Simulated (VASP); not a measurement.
# WS2 in VASP: single point with PBE

Aim: the single point of WS2 with PBE.

All numbers are computed with VASP 6.6.1; they aren't measurements. Logs are shortened: lines on timing, memory, paths and dates and some standing lists are left out, and cuts for length are marked.

## Step 1: The structure

The cell holds a slab with vacuum, 3 atoms: a = 3.160 Å, b = 3.160 Å, c = 23.200 Å, α = 90.00°, β = 90.00°, γ = 120.00°.

The cell was built by a generator and needn't be a form met in nature.

## Step 2: Single point, PBE

INCAR

```
SYSTEM = WS2
PREC     = Accurate       ! precision mode
ENCUT    = 520            ! plane-wave cutoff, eV
EDIFF    = 1E-6           ! SCF threshold, eV
ISMEAR   = 0              ! smearing method
SIGMA    = 0.01           ! smearing width, eV
LREAL    = .FALSE.        ! projectors in reciprocal space
LASPH    = .TRUE.         ! aspherical terms in the spheres
NELM     = 80             ! most SCF steps
ALGO     = Normal         ! electronic algorithm
ISIF     = 2              ! what is computed and relaxed
LWAVE    = .FALSE.        ! write WAVECAR
LCHARG   = .TRUE.         ! write CHGCAR
GGA      = PE             ! functional
LELF     = .TRUE.         ! ELF
LVHAR    = .TRUE.       
NBANDS   = 20             ! bands
LUSENCCL = .FALSE.
```

KPOINTS

```
Automatic mesh
0
G
  6 6 1
  0 0 0
```

POSCAR

```
WS2
1.0
    3.1595867400      0.0000000000      0.0000000000
   -1.5797933700      2.7362823823      0.0000000000
    0.0000000000      0.0000000000     23.2000000000
W S
1 2
Direct
    0.3333333333      0.6666666667      0.5000000000
    0.6666666667      0.3333333333      0.5679351451
    0.6666666667      0.3333333333      0.4320648549
```

Potentials or basis: VASP PAW PBE potentials, release 64 (W_sv, S).

On the command line:

```
$ cat potpaw_PBE.64/W_sv/POTCAR potpaw_PBE.64/S/POTCAR > POTCAR
$ mpirun -np 1 vasp_std > vasp.out
```

OUTCAR:

```text
SYSTEM = WS2
   PREC = Accurate
   ENCUT = 520
   EDIFF = 1E-6
   ISMEAR = 0
   LREAL = .FALSE.
   LASPH = .TRUE.
   NELM = 80
   ISIF = 2
   GGA = PE

 ion  position               nearest neighbor table
   1  0.333  0.667  0.500-   2 2.41   3 2.41   2 2.41   3 2.41   2 2.41   3 2.41
   2  0.667  0.333  0.568-   1 2.41   1 2.41   1 2.41
   3  0.667  0.333  0.432-   1 2.41   1 2.41   1 2.41

  LATTYP: Found a hexagonal cell.
 ALAT       =     3.1595867400
 C/A-ratio  =     7.3427324233

  Lattice vectors:

 A1 = (   3.1595867400,   0.0000000000,   0.0000000000)
 A2 = (  -1.5797933700,   2.7362823823,   0.0000000000)
 A3 = (   0.0000000000,   0.0000000000,  23.2000000000)

Analysis of symmetry for initial positions (statically):
=====================================================================
 Subroutine PRICEL returns:
 Original cell was already a primitive cell.

 Routine SETGRP: Setting up the symmetry group for a
 hexagonal supercell.

 Subroutine GETGRP returns: Found 12 space group operations
 (whereof 12 operations were pure point group operations)
 out of a pool of 24 trial point group operations.

The static configuration has the point symmetry D_3h.

Analysis of symmetry for dynamics (positions and initial velocities):
=====================================================================
 Subroutine PRICEL returns:
 Original cell was already a primitive cell.

 Routine SETGRP: Setting up the symmetry group for a
 hexagonal supercell.

 Subroutine GETGRP returns: Found 12 space group operations
 (whereof 12 operations were pure point group operations)
 out of a pool of 24 trial point group operations.

The dynamic configuration has the point symmetry D_3h.

 Subroutine INISYM returns: Found 12 space group operations
 (whereof 12 operations are pure point group operations),
 and found     1 'primitive' translations

----------------------------------------------------------------------------------------

                                     Primitive cell

  volume of cell :     200.5761

  direct lattice vectors                    reciprocal lattice vectors
     3.159586740  0.000000000  0.000000000     0.316497087  0.182729678 -0.000000000
    -1.579793370  2.736282382  0.000000000     0.000000000  0.365459357  0.000000000
     0.000000000  0.000000000 23.200000000     0.000000000 -0.000000000  0.043103448

  length of vectors
     3.159586740  3.159586740 23.200000000     0.365459357  0.365459357  0.043103448

  position of ions in fractional coordinates (direct lattice)
     0.333333333  0.666666667  0.500000000
     0.666666667  0.333333333  0.567935145
     0.666666667  0.333333333  0.432064855

  ion indices of the primitive-cell ions
   primitive index   ion index
                 1           1
                 2           2
                 3           3

----------------------------------------------------------------------------------------

 KPOINTS: Automatic mesh

Automatic generation of k-mesh.
 Grid dimensions read from file:
 generate k-points for:    6    6    1

 Generating k-lattice:

  Cartesian coordinates                     Fractional coordinates (reciprocal lattice)
     0.052749515  0.030454946 -0.000000000     0.166666667 -0.000000000  0.000000000
     0.000000000  0.060909893  0.000000000     0.000000000  0.166666667  0.000000000
     0.000000000 -0.000000000  0.043103448     0.000000000  0.000000000  1.000000000

  Length of vectors
     0.060909893  0.060909893  0.043103448

  Shift w.r.t. Gamma in fractional coordinates (k-lattice)
     0.000000000  0.000000000  0.000000000

 Subroutine IBZKPT returns following result:
 ===========================================

 Found      7 irreducible k-points:

 Following reciprocal coordinates:
            Coordinates               Weight
  0.000000  0.000000  0.000000      1.000000
  0.166667  0.000000  0.000000      6.000000
  0.333333  0.000000  0.000000      6.000000
  0.500000  0.000000  0.000000      3.000000
  0.166667  0.166667  0.000000      6.000000
  0.333333  0.166667  0.000000     12.000000
  0.333333  0.333333  0.000000      2.000000
   k-points           NKPTS =      7   k-points in BZ     NKDIM =      7   number of bands    NBANDS=     20
   number of dos      NEDOS =    301   number of ions     NIONS =      3
   total plane-waves  NPLWV = 103680
   dimension x,y,z NGX =    24 NGY =   24 NGZ =  180
   dimension x,y,z NGXF=    48 NGYF=   48 NGZF=  360
   ions per type =               1   2
   NGX,Y,Z   is equivalent  to a cutoff of  12.63, 12.63, 12.90 a.u.
   NGXF,Y,Z  is equivalent  to a cutoff of  25.26, 25.26, 25.80 a.u.
 SYSTEM =  WS2
   PREC   = accura    normal or accurate (medium, high low for compatibility)
   ISTART =      0    job   : 0-new  1-cont  2-samecut
   ICHARG =      2    charge: 1-file 2-atom 10-const
   ISPIN  =      1    spin polarized calculation?
   LNONCOLLINEAR =      F non collinear calculations
   LSORBIT =      F    spin-orbit coupling
   LASPH  =      T    aspherical Exc in radial PAW
   ENCUT  =  520.0 eV  38.22 Ry    6.18 a.u.   5.87  5.87 43.14*2*pi/ulx,y,z
   NELM   =     80;   NELMIN=  2; NELMDL= -5     # of ELM steps
   EDIFF  = 0.1E-05   stopping-criterion for ELM
   LREAL  =      F    real-space projection
   EDIFFG = 0.1E-04   stopping-criterion for IOM
   NSW    =      0    number of steps for IOM
   IBRION =     -1    ionic relax: 0-MD 1-quasi-New 2-CG
   NFREE  =      0    steps in history (QN), initial steepest desc. (CG)
   ISIF   =      2    stress and relaxation
   ISYM   =      2    0-nonsym 1-usesym 2-fastsym
   POTIM  = 0.5000    time-step for ionic-motion
   TEBEG  =    0.0;   TEEND  =   0.0 temperature during run
   PSTRESS=    0.0 pullay stress
   NELECT =      26.0000    total number of electrons
   NUPDOWN=      -1.0000    fix difference up-down
   EMIN   =  10.00;   EMAX   =-10.00  energy-range for DOS
   EFERMI =   0.00;   METHOD = LEGACY
   ISMEAR =     0;   SIGMA  =   0.01  broadening in eV -4-tet -1-fermi 0-gaus
   EFERMI_NEDOS =   21; number of points for ismear=-14 and -15
   IALGO  =     38    algorithm
   IMIX   =      4    mixing-type and parameters
     AMIX     =   0.40;   BMIX     =  1.00
     AMIX_MAG =   1.60;   BMIX_MAG =  1.00
  volume/ion in A,a.u.               =      66.86       451.18
  Fermi-wavevector in a.u.,A,eV,Ry     =   0.828526  1.565687  9.339795  0.686456
  Thomas-Fermi vector in A             =   1.940917
   LORBIT       =      0    0 simple, 1 ext, 2 COOP (PROOUT), +10 PAW based schemes
   GGA     = PE    functional components
   LHFCALC =     F    Hartree Fock is set to
   AEXX    =    0.0000 exact exchange contribution
   IVDW    =     0    specifies the selected vdW correction
   LEPSILON=     F    determine dielectric tensor
   LRPA    =     F    only Hartree local field effects (RPA)
 non-spin polarized calculation
 Gauss-broadening in eV      SIGMA  =   0.01
  energy-cutoff  :      520.00
  volume of cell :      200.58
 maximum number of plane-waves:      5426
 NGX is ok and might be reduce to    24
   NGX = 11   NGY = 11   NGZ = 87

 number of electron      25.9999997 magnetization

 Free energy of the ion-electron system (eV)
  ---------------------------------------------------
  ext. energy  EPLUGINS =         0.00000000
  ---------------------------------------------------
  free energy    TOTEN  =       -23.66326114 eV

  energy without entropy =      -23.66326114  energy(sigma->0) =      -23.66326114

 E-fermi :  -2.2019     XC(G=0):  -3.3694

 val. band max:       -2.3334876661   @ k =   0.3333   0.3333   0.0000
 cond. band min:      -0.4119118552   @ k =   0.3333   0.3333   0.0000
 fundamental gap:      1.9215758108
 Fermi energy:        -2.2019106923

 k-point     1 :       0.0000    0.0000    0.0000
  band No.  band energies     occupation
      1     -76.3413      2.00000
      2     -40.5951      2.00000
      3     -40.4179      2.00000
      4     -40.4179      2.00000
      5     -17.1574      2.00000
      6     -15.5337      2.00000
[... 12 lines left out ...]
     19       2.9665      0.00000
     20       3.2724      0.00000

 k-point     2 :       0.1667    0.0000    0.0000
  band No.  band energies     occupation
      1     -76.3367      2.00000
      2     -40.5786      2.00000
      3     -40.5089      2.00000
      4     -40.4391      2.00000
      5     -16.7054      2.00000
      6     -15.3639      2.00000
[... 12 lines left out ...]
     19       3.5150      0.00000
     20       4.0777      0.00000

 k-point     3 :       0.3333    0.0000    0.0000
  band No.  band energies     occupation
      1     -76.3274      2.00000
      2     -40.6867      2.00000
      3     -40.5455      2.00000
      4     -40.4812      2.00000
      5     -15.6418      2.00000
      6     -14.9751      2.00000
[... 12 lines left out ...]
     19       4.8391      0.00000
     20       4.9689      0.00000

 k-point     4 :       0.5000    0.0000    0.0000
  band No.  band energies     occupation
      1     -76.3228      2.00000
      2     -40.7737      2.00000
      3     -40.5289      2.00000
      4     -40.5021      2.00000
      5     -14.9661      2.00000
      6     -14.7463      2.00000
[... 12 lines left out ...]
     19       5.3112      0.00000
     20       5.5307      0.00000

 k-point     5 :       0.1667    0.1667    0.0000
  band No.  band energies     occupation
      1     -76.3297      2.00000
      2     -40.6260      2.00000
      3     -40.5538      2.00000
      4     -40.4879      2.00000
      5     -15.9375      2.00000
      6     -15.0761      2.00000
[... 12 lines left out ...]
     19       4.5405      0.00000
     20       5.1750      0.00000

 k-point     6 :       0.3333    0.1667    0.0000
  band No.  band energies     occupation
      1     -76.3228      2.00000
      2     -40.7293      2.00000
      3     -40.5482      2.00000
      4     -40.5289      2.00000
      5     -14.9912      2.00000
      6     -14.7271      2.00000
[... 12 lines left out ...]
     19       5.8803      0.00000
     20       6.1082      0.00000

 k-point     7 :       0.3333    0.3333    0.0000
  band No.  band energies     occupation
      1     -76.3205      2.00000
      2     -40.6837      2.00000
      3     -40.6494      2.00000
      4     -40.5207      2.00000
      5     -14.6366      2.00000
      6     -14.5711      2.00000
[... 12 lines left out ...]
     19       4.8232      0.00000
     20       7.0004      0.00000

------------------------ aborting loop because EDIFF is reached ----------------------------------------

  FORCE on cell =-STRESS in cart. coord.  units (eV):
  Direction    XX          YY          ZZ          XY          YZ          ZX
  --------------------------------------------------------------------------------------
  -------------------------------------------------------------------------------------
  Total        0.9694944      0.9694944      0.3063573      0.0000000     -0.0000000      0.0000000
  in kB        7.7442023      7.7442023      2.4471445      0.0000000     -0.0000000      0.0000000
  external PRESSURE =       5.9785164 kB  Pullay stress =       0.0000000 kB

 VOLUME and BASIS-vectors are now :
 -----------------------------------------------------------------------------
  energy-cutoff  :      520.00
  volume of cell :      200.58
      direct lattice vectors                 reciprocal lattice vectors
     3.159586740  0.000000000  0.000000000     0.316497087  0.182729678 -0.000000000
    -1.579793370  2.736282382  0.000000000     0.000000000  0.365459357  0.000000000
     0.000000000  0.000000000 23.200000000     0.000000000 -0.000000000  0.043103448

 POSITION                                       TOTAL-FORCE (eV/Angst)
 -----------------------------------------------------------------------------------
     -0.00000      1.82419     11.60000        -0.000000     -0.000000      0.000000
      1.57979      0.91209     13.17610         0.000000      0.000000      0.105896
      1.57979      0.91209     10.02390         0.000000      0.000000     -0.105896
 -----------------------------------------------------------------------------------
    total drift:                                0.000000     -0.000000      0.000000

  FREE ENERGIE OF THE ION-ELECTRON SYSTEM (eV)
  ---------------------------------------------------
  free  energy   TOTEN  =       -23.6632611421 eV

  energy  without entropy=      -23.6632611421  energy(sigma->0) =      -23.66326114
```

Wall time 32 s (1 × NVIDIA H100 80GB with 1 thread of Intel Xeon Platinum 8481C at 2.70GHz (Sapphire Rapids), shared host); peak memory 1.3 GiB.

What came out:

```yaml
Free_energy: -23.6633 eV
Largest_force: 0.106 eV/Å
Band_gap_on_the_k_mesh: 1.92 eV, direct
```

Forces in eV/Å, atoms in the order of the input:
```
W    0.000  0.000  0.000
S    0.000  0.000  0.106
S    0.000  0.000 -0.106
```

Caveat: spin-orbit coupling is left out, which moves the levels of the heavy elements. A hybrid or GW would open this gap; PBE tends to underestimate it.
